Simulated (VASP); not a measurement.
```
Y2O2S
1.0
    3.79193     0.00000     0.00000
   -1.89596     3.28391     0.00000
    0.00000     0.00000     6.59620
Y S O
2 1 2
Direct
  0.66667   0.33333   0.71734
  0.33333   0.66667   0.28266
  0.00000   0.00000   0.00000
  0.33333   0.66667   0.62965
  0.66667   0.33333   0.37035
```

These are r2SCAN meta-GGA with spin-orbit coupling, VASP's PBE PAW potentials (set 64) (plane waves; VASP) values and carry that method's errors. Run with 520 eV cut-off, 6×6×3 Γ-centred mesh, Gaussian smearing of 0.050 eV, potentials Y_sv S O.

### Question
Give the energies of bands 33 to 46 at the high-symmetry points, in eV from the valence-band maximum.

### Answer

```
band      Γ      M      K      A      L      H
----  -----  -----  -----  -----  -----  -----
33    -3.00  -1.83  -2.11  -1.70  -1.69  -2.07
34    -3.00  -1.83  -2.11  -1.70  -1.69  -2.07
35    -0.38  -1.67  -1.69  -1.59  -1.66  -1.45
36    -0.38  -1.67  -1.69  -1.59  -1.66  -1.45
37    -0.13  -1.15  -1.68  -0.07  -1.07  -1.24
38    -0.13  -1.15  -1.68  -0.07  -1.07  -1.24
39    -0.07  -1.00  -1.33   0.00  -1.02  -1.22
40    -0.07  -1.00  -1.33   0.00  -1.02  -1.22
41     3.68   3.88   3.40   4.29   4.72   4.09
42     3.68   3.88   3.40   4.29   4.72   4.09
43     4.82   5.68   5.77   5.25   4.78   4.63
44     4.82   5.68   5.77   5.25   4.78   4.63
45     4.83   6.11   6.60   5.29   5.72   6.04
46     4.83   6.14   6.61   5.29   5.72   6.04
```

The gap is indirect, 3.40 eV, from the valence maximum at A to the conduction minimum at K.

The structure comes from a computed database's Y2SO2 entry (P-3m1); how it stands against other phases isn't given here. It was relaxed first.
